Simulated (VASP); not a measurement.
Calculation: PBEsol GGA, VASP's PBE PAW potentials (set 64) (plane waves; VASP).

A VASP calculation is set up with these files.

KPOINTS:
```
Automatic mesh
0
Gamma
8 8 8
0 0 0
```

File POSCAR:
```
InAs
1
    0.0000000000     2.7058690649     2.7058690649
    2.7058690649    -0.0000000000     2.7058690649
    2.7058690649     2.7058690649     0.0000000000
In As
1 1
Direct
  0.0000000000   0.0000000000   0.0000000000
  0.2500000000   0.2500000000   0.2500000000
```

### INCAR
```
# general
SYSTEM =InAs
PREC   =Accurate
ENCUT  =500
LREAL  =F
LASPH  =T

# electronic loop
EDIFF  =1E-6   # SCF stop (eV)
NELM   =100   # most electronic steps
ALGO   =Normal
LMAXMIX=4

# smearing
ISMEAR =0   # Gaussian
SIGMA  =0.05   # width (eV)

# functional
GGA    =PS

# ions
IBRION =2
NSW    =40
ISIF   =3   # ions, shape and volume
EDIFFG =-0.02   # ionic stop
PSTRESS=450

# output
LWAVE  =F
LCHARG =F
```

POTCAR, in this order: In_d As (PBE.64 set). Program: vasp_std.

Unless said otherwise, spin-orbit coupling is left out, though it shifts the bands of the heavy elements here.

**Question.** Estimate the energy per atom (σ→0, without the PV term) and band gap (on the k-mesh).

**Answer.** 
- energy per atom (σ→0) = -3391 meV/atom
- band gap (on the k-mesh) = 0.69 eV

OSZICAR:
```
...
DAV:   7    -0.678465806598E+01    0.82389E-01   -0.28075E-01  1013   0.784E+00    0.801E-01
DAV:   8    -0.678194334849E+01    0.27147E-02   -0.32021E-02   919   0.281E+00    0.598E-01
DAV:   9    -0.678182379783E+01    0.11955E-03   -0.16642E-03   874   0.327E-01    0.376E-01
DAV:  10    -0.678185140757E+01   -0.27610E-04   -0.42573E-04   981   0.583E-01    0.146E-01
DAV:  11    -0.678185583995E+01   -0.44324E-05   -0.14930E-04  1003   0.288E-01    0.525E-02
DAV:  12    -0.678185103024E+01    0.48097E-05   -0.22190E-05   960   0.723E-02    0.107E-02
DAV:  13    -0.678185090014E+01    0.13010E-06   -0.27290E-06   825   0.130E-02
   1 F= 0.43470496E+01 E0= 0.43470496E+01  d E =0.434705E+01
```

The structure was generated: InAs was put into the zinc blende type (F-43m), its phase at ambient pressure. At 45 GPa this phase is hypothetical, as InAs turns into denser structures well below that. With PSTRESS set, F and E0 in the last line of OSZICAR include the PV term. It was relaxed first under an external pressure of 45 GPa.
